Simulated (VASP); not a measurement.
VASP runs on Rb₂O₂ (space group Immm) share one base input (LDA (Ceperley-Alder, Perdew-Zunger), plane waves, VASP's LDA PAW potentials (set 64)) and change the settings named in each case.

File KPOINTS:
```
kpoints
0
G
 5 5 5
0 0 0
```

POSCAR:
```
Rb2O2
1
   -2.0778150000     2.9591920000     3.4992950000
    2.0778150000    -2.9591920000     3.4992950000
    2.0778150000     2.9591920000    -3.4992950000
Rb O
2 2
Direct
  0.7500000000   0.7500000000   0.0000000000
  0.2500000000   0.2500000000   0.0000000000
  0.6250000000   0.0000000000   0.6250000000
  0.3750000000   0.0000000000   0.3750000000
```

### INCAR
```
SYSTEM = Rb2O2
PREC = Accurate
ENCUT = 400
EDIFF = 1E-6
NELM = 100
ALGO = Normal
LREAL = .FALSE.
LASPH = .TRUE.
ISMEAR = 0
SIGMA = 0.2
LMAXMIX = 4
LWAVE = .FALSE.
LCHARG = .FALSE.
ISIF = 2
```

POTCAR, in this order: Rb_sv O (LDA.64 set). Program: vasp_std.

The input is changed, and against the base run the energy per atom (σ→0) rises by 0.004 eV/atom; the pressure goes up by 0.17 GPa; the band gap decreases by 0.02 eV. Name the change that produced these shifts.
A. GGA_COMPAT = .FALSE., LNONCOLLINEAR = .TRUE., LSORBIT = .TRUE., MAGMOM = 0.0 0.0 0.0 0.0 0.0 0.0 0.0 0.0 0.0 0.0 0.0 0.0, program vasp_ncl
B. KPOINTS 2×2×2 Γ-centred mesh
C. GGA = PS, POTCAR Rb_sv O (PBE.64 set)

B, KPOINTS 2×2×2 Γ-centred mesh

At this cut-off the stress carries a Pulay error, which pulls relaxed volumes low. Gaps are read on the run's mesh, which can miss a band edge.

The structure comes from a measured Rb2O2 entry of the Crystallography Open Database, whose conditions weren't checked. The cell was not relaxed at this level.
